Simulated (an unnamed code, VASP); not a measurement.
# Ti2NO2: VASP beside the unnamed code, part 2 of 2

Aim: how closely do two programs agree when they are given the same cell, functional and k mesh? The cell is taken from a series of runs on this material, whose earlier steps may have relaxed, scaled, displaced or heated it; both programs get it as it stands.

VASP 6.6.1 and the unnamed code.

So far. Step 4 (Side by side): The forces differ by 17 meV/Å r.m.s., which is 2.0 % of the r.m.s. force of 0.869 eV/Å (both taken over all components). Where the cell holds vacuum, a pressure given here is an average over it and none of the material.

## Step 5: VASP: single point, PBEsol, pair 2

Level of this step: PBEsol, no spin polarisation; plane waves and PAW (N, Ti_sv, O) (VASP).

With cell and atoms fixed, the geometry can't cause a difference; cores, projectors, grids and the points listed under the comparison can.

INCAR

```
SYSTEM = Ti2NO2
PREC = Accurate
ENCUT = 520
EDIFF = 1E-06
NELM = 120
ISMEAR = 1
SIGMA = 0.15
LREAL = .FALSE.
ALGO = Normal
GGA = PS
NBANDS = 26
LASPH = .TRUE.
LORBIT = 11
LWAVE = .FALSE.
LCHARG = .FALSE.
ISIF = 2
LDIPOL = .TRUE.
IDIPOL = 3
DIPOL = 0.5 0.5 0.307
LVHAR = .TRUE.
GGA_COMPAT = .FALSE.
NELMDL = -8
KPAR = 2
```

POSCAR

```
Ti2NO2
1.0
    2.9632054967      0.0000000000      0.0000000000
   -1.4816027483      2.5662112368      0.0000000000
    0.0000000000      0.0000000000     32.6000000000
N Ti O
1 2 2
Direct
    0.0000000000      0.0000000000      0.3067484663
    0.3645076961      0.6822538480      0.3451694376
    0.6354923039      0.3177461520      0.2683274950
    0.6498294613      0.3249147306      0.3741379491
    0.3501705387      0.6750852694      0.2393589835
```

KPOINTS

```
Automatic mesh
0
Gamma
18 18 1
0 0 0
```

The projector-augmented-wave data sets are N, Ti_sv and O (PBE family, release 64).

Command:

```
$ mpirun -np 2 vasp_std
```

Numbers of over 12 decimals in the logs are rounded to 6 here.

Output:

```text
[banner, memory and clock lines left out]
running    2 mpi-ranks, on    1 nodes
[...]
[... a notice as in an earlier step ...]

 LDA part: xc-table for (Slater+PW92), standard interpolation
 POSCAR, INCAR and KPOINTS ok, starting setup
[...]
entering main loop
       N       E                     dE             d eps       ncg     rms          rms(c)
DAV:   1     0.485617834616E+03    0.48562E+03   -0.20663E+04  5668   0.136E+03
DAV:   2     0.207305347623E+02   -0.46489E+03   -0.45735E+03  6066   0.410E+02
DAV:   3    -0.537480233880E+02   -0.74479E+02   -0.73701E+02  6750   0.165E+02
DAV:   4    -0.600624142584E+02   -0.63144E+01   -0.63005E+01  7750   0.452E+01
[...]
DAV:  26    -0.482419215051E+02   -0.23456E-05   -0.73911E-08  2390   0.173E-03    0.162E-04
DAV:  27    -0.482419232716E+02   -0.17665E-05   -0.74554E-08  2484   0.985E-04    0.160E-04
DAV:  28    -0.482419237694E+02   -0.49782E-06   -0.23087E-08  2366   0.685E-04
   1 F= -.48241924E+02 E0= -.48241571E+02  d E =-.105828E-02
```

Hardware: 2 MPI ranks of AMD EPYC 7R43 (Zen 3), shared host.

OUTCAR, selected parts (step 5):

```text
  Total        0.6007509      1.0910804      0.1231953     -0.4246378      0.1195869      0.2071294
  in kB        3.8826944      7.0517281      0.7962200     -2.7444636      0.7728983      1.3386915
  external PRESSURE =       3.9102142 kB  Pullay stress =       0.0000000 kB

 POSITION                                       TOTAL-FORCE (eV/Angst)
 -----------------------------------------------------------------------------------
      0.00000      0.00000     10.00000        -0.000000      0.000000      0.000000
      0.06928      1.75081     11.25252        -0.104678     -0.060436      0.133647
      1.41232      0.81540      8.74748         0.104678      0.060436     -0.133647
      1.44418      0.83380     12.19690         0.107015      0.061785     -0.032018
      0.03742      1.73241      7.80310        -0.107015     -0.061785      0.032018
 -----------------------------------------------------------------------------------
    total drift:                                0.000004      0.000002      0.000158

  FREE ENERGIE OF THE ION-ELECTRON SYSTEM (eV)
  ---------------------------------------------------
  free  energy   TOTEN  =       -48.2419237694 eV

  energy  without entropy=      -48.2408654856  energy(sigma->0) =      -48.24157101

[... 3 further parts left out ...]
[key lines of the parts left out:]
E-fermi :  -2.8692
```

The run ends at a pressure of 0.39 GPa, with forces up to 0.18 eV/Å.

## Step 6: unnamed code: single point, PBEsol, pair 2

The same cell, functional, mesh and smearing now go to the unnamed code, which takes its cutoff from its data sets.

The cell is taken from a series of runs on this material, whose earlier steps may have relaxed, scaled, displaced or heated it; both programs get it as it stands.

input.yaml

```yaml
crystal:
  lattice:
    - [2.9632054967, 0.0, 0.0]
    - [-1.4816027483, 2.5662112368, 0.0]
    - [0.0, 0.0, 32.6]
  atoms:
    - { symbol: "N", position: [0.0, 0.0, 0.3067484663] }
    - { symbol: Ti, position: [0.3645076961, 0.682253848, 0.3451694376] }
    - { symbol: Ti, position: [0.6354923039, 0.317746152, 0.268327495] }
    - { symbol: O, position: [0.6498294613, 0.3249147307, 0.3741379491] }
    - { symbol: O, position: [0.3501705387, 0.6750852693, 0.2393589835] }
  periodic: [true, true, false]
kpoints:
  mp_grid: { grid: [18, 18, 1] }
hamiltonian:
  xc: pbesol
scf:
  occupations: { method: methfessel_paxton, width: 0.15 }
output:
  forces: true
  stress: true
  eigenvalues: true
```

Command:

```
$ dft run input.yaml --threads 8 --pin off --max-ram 14336MiB --backend cpu --events-out ev --progress --plain --runs-dir out
```

Output:

```text
[...]
Crystal: 5 atoms, lattice volume = 247.897 Å³
Basis set: ecut = 420 eV, 4729 PW (Γ), exchange–correlation on 40×40×450 points (8 copies of the dense FFT grid, shifted against one another)
Bands: 26, of which v1, the nominal top of the filled ones, is band 21 counted from 1 (20 counted from 0)
Symmetry: 4 space group operations
[...]
k-points: 91 of 324
[...]
k-point 0: bands = [... 17 lower, -8.5957, -8.2242, -8.0408, -5.8055, -5.4629, -4.9089, -4.6146, -4.4571, ... 1 higher]
  k-point 1: bands = [... 17 lower, -8.5523, -8.3318, -8.2405, -5.7409, -5.4453, -4.8952, -4.5218, -4.4394, ... 1 higher]
  k-point 2: bands = [... 17 lower, -8.9331, -8.6060, -8.2819, -5.7630, -5.3249, -4.7328, -4.4868, -4.2504, ... 1 higher]
  k-point 90: bands = [... 17 lower, -10.3930, -9.2328, -9.1377, -5.7506, -4.4712, -3.9121, -3.7087, -3.6372, ... 1 higher]
[key lines of the parts left out:]
SCF converged after 7 iterations
Free energy (F): -6455.445656 eV
Fermi energy:    -5.694752 eV
P = ½ c Tr σ = 1.2398 N/m
```

Elapsed: 4.8 s, on 8 threads of Arm Neoverse V2, shared host.

## Step 7: Comparison

Forces (eV/Å; atoms numbered as in POSCAR):

| atom | unnamed code x, y, z | VASP x, y, z |
| --- | --- | --- |
| N1 | 0.000, 0.000, 0.000 | 0.000, 0.000, 0.000 |
| Ti2 | -0.091, -0.052, 0.162 | -0.105, -0.060, 0.134 |
| Ti3 | 0.091, 0.052, -0.162 | 0.105, 0.060, -0.134 |
| O4 | 0.094, 0.054, -0.092 | 0.107, 0.062, -0.032 |
| O5 | -0.094, -0.054, 0.092 | -0.107, -0.062, 0.032 |

The forces differ by 26 meV/Å r.m.s., which is 31.7 % of the r.m.s. force of 0.081 eV/Å (both taken over all components). Where the cell holds vacuum, a pressure given here is an average over it and none of the material.

## Step 8: unnamed code: single point, PBEsol, pair 3

A single point takes one fixed geometry, so differences don't come from the geometry; what else differs is listed under the comparison.

The cell is taken from a series of runs on this material, whose earlier steps may have relaxed, scaled, displaced or heated it; both programs get it as it stands.

input.yaml, the sections that differ from step 6:

```yaml
crystal:
  lattice:
    - [2.9632054967, 0.0, 0.0]
    - [-1.4816027483, 2.5662112368, 0.0]
    - [0.0, 0.0, 32.6]
  atoms:
    - { symbol: "N", position: [0.0, 0.0, 0.3067484663] }
    - { symbol: Ti, position: [0.3878884682, 0.6939442341, 0.3451694376] }
    - { symbol: Ti, position: [0.6121115318, 0.3060557659, 0.268327495] }
    - { symbol: O, position: [0.6372015573, 0.3186007787, 0.3741379491] }
    - { symbol: O, position: [0.3627984427, 0.6813992213, 0.2393589835] }
  periodic: [true, true, false]
# kpoints, hamiltonian, scf, output: as in step 6
```

Output:

```text
[...]
Crystal: 5 atoms, lattice volume = 247.897 Å³
Basis set: ecut = 420 eV, 4729 PW (Γ), exchange–correlation on 40×40×450 points (8 copies of the dense FFT grid, shifted against one another)
Bands: 26, of which v1, the nominal top of the filled ones, is band 21 counted from 1 (20 counted from 0)
Symmetry: 4 space group operations
[...]
k-points: 91 of 324
[...]
k-point 0: bands = [... 17 lower, -8.6162, -8.3929, -8.1452, -5.7693, -5.1851, -4.8703, -4.3092, -4.0791, ... 1 higher]
  k-point 1: bands = [... 17 lower, -8.6541, -8.3982, -8.3334, -5.7183, -5.2702, -4.7398, -4.2058, -4.1243, ... 1 higher]
  k-point 2: bands = [... 17 lower, -8.9780, -8.7547, -8.2755, -5.7204, -5.3032, -4.4407, -4.2337, -3.9768, ... 1 higher]
  k-point 90: bands = [... 17 lower, -10.4877, -9.2799, -9.0002, -5.3424, -4.1816, -3.7317, -3.5983, -3.4357, ... 1 higher]
[key lines of the parts left out:]
SCF converged after 8 iterations
Free energy (F): -6455.373785 eV
Fermi energy:    -5.621520 eV
P = ½ c Tr σ = 3.1203 N/m
```

Wall time 5.2 s (8 threads of Arm Neoverse V2, shared host).

## Step 9: VASP: single point, PBEsol, pair 3

The same cell, functional, mesh and smearing now go to VASP, with its own data sets.

INCAR is that of step 5.

POSCAR

```
Ti2NO2
1.0
    2.9632054967      0.0000000000      0.0000000000
   -1.4816027483      2.5662112368      0.0000000000
    0.0000000000      0.0000000000     32.6000000000
N Ti O
1 2 2
Direct
    0.0000000000      0.0000000000      0.3067484663
    0.3878884682      0.6939442341      0.3451694376
    0.6121115318      0.3060557659      0.2683274950
    0.6372015573      0.3186007787      0.3741379491
    0.3627984427      0.6813992214      0.2393589835
```

KPOINTS is that of step 5.

Command:

```
$ mpirun -np 2 vasp_std
```

Output:

```text
[... set-up lines as in an earlier step ...]
 entering main loop
       N       E                     dE             d eps       ncg     rms          rms(c)
DAV:   1     0.486382212385E+03    0.48638E+03   -0.20669E+04  5684   0.136E+03
DAV:   2     0.203199810344E+02   -0.46606E+03   -0.45810E+03  6150   0.410E+02
DAV:   3    -0.533820107630E+02   -0.73702E+02   -0.73186E+02  6712   0.165E+02
DAV:   4    -0.597464651239E+02   -0.63645E+01   -0.63579E+01  7846   0.453E+01
[...]
DAV:  26    -0.481656694002E+02   -0.35024E-05   -0.17616E-07  2806   0.187E-03    0.185E-04
DAV:  27    -0.481656708580E+02   -0.14577E-05   -0.51160E-08  2478   0.122E-03    0.196E-04
DAV:  28    -0.481656714816E+02   -0.62358E-06   -0.32576E-08  2580   0.717E-04
   1 F= -.48165671E+02 E0= -.48165495E+02  d E =-.529038E-03
```

Parts of OUTCAR (step 9):

```text
  Total        1.1997904      2.2961927      0.8790760     -0.9495123      0.2713882      0.4700574
  in kB        7.7543283     14.8404523      5.6815291     -6.1367634      1.7540008      3.0380134
  external PRESSURE =       9.4254366 kB  Pullay stress =       0.0000000 kB

 POSITION                                       TOTAL-FORCE (eV/Angst)
 -----------------------------------------------------------------------------------
      0.00000      0.00000     10.00000         0.000000      0.000000      0.000000
      0.12124      1.78081     11.25252        -0.738487     -0.426366      0.125646
      1.36036      0.78540      8.74748         0.738487      0.426366     -0.125646
      1.41612      0.81760     12.19690         0.528199      0.304956      0.144844
      0.06548      1.74861      7.80310        -0.528199     -0.304956     -0.144844
 -----------------------------------------------------------------------------------
    total drift:                               -0.000006     -0.000004      0.000153

  FREE ENERGIE OF THE ION-ELECTRON SYSTEM (eV)
  ---------------------------------------------------
  free  energy   TOTEN  =       -48.1656714816 eV

  energy  without entropy=      -48.1651424438  energy(sigma->0) =      -48.16549514

[... 2 parts as in an earlier step ...]

[... 1 further part left out ...]
[key lines of the parts left out:]
E-fermi :  -2.8107
```

The run ends at a pressure of 0.94 GPa, with forces up to 0.86 eV/Å.

## Step 10: Side by side

Forces (eV/Å; atoms numbered as in POSCAR):

| atom | unnamed code x, y, z | VASP x, y, z |
| --- | --- | --- |
| N1 | 0.000, 0.000, 0.000 | 0.000, 0.000, 0.000 |
| Ti2 | -0.712, -0.411, 0.165 | -0.738, -0.426, 0.126 |
| Ti3 | 0.712, 0.411, -0.165 | 0.738, 0.426, -0.126 |
| O4 | 0.504, 0.291, 0.075 | 0.528, 0.305, 0.145 |
| O5 | -0.504, -0.291, -0.075 | -0.528, -0.305, -0.145 |

The forces differ by 33 meV/Å r.m.s., which is 8.5 % of the r.m.s. force of 0.389 eV/Å (both taken over all components). Where the cell holds vacuum, a pressure given here is an average over it and none of the material.

## Step 11: Outcome

```json
{
 "r.m.s. force difference (single point, PBEsol, pair 1)": "2.0 % of the r.m.s. force",
 "r.m.s. force difference (single point, PBEsol, pair 2)": "26 meV/Å",
 "r.m.s. force difference (single point, PBEsol, pair 3)": "8.5 % of the r.m.s. force"
}
```

What this shows: The r.m.s. force difference is 8.5 % of the r.m.s. force (single point, PBEsol, pair 3), beyond the 3 % picked in this series as the mark of a large difference. What causes the difference of the single point, PBEsol, pair 2 pair stays open here. What causes the difference of the single point, PBEsol, pair 3 pair stays open here. 5 further pairs of this series are not shown here. How closely two codes agree says nothing of how well the functional describes the real material.

[Lines on the potential files, build, host, timing and source positions are cut from VASP's logs without a mark.]

[Logs are printed without paths, hosts, clocks, repeated set-up lines and the standing remarks that a program may print on its own settings, such as how far it seeks lower states.]

[Hosts, paths, dates, database ids (printed as entryN), source tags and the programs' standing remarks are cut or masked in the printed files.]

[VASP runs that did not converge can be left out without a line of their own.]
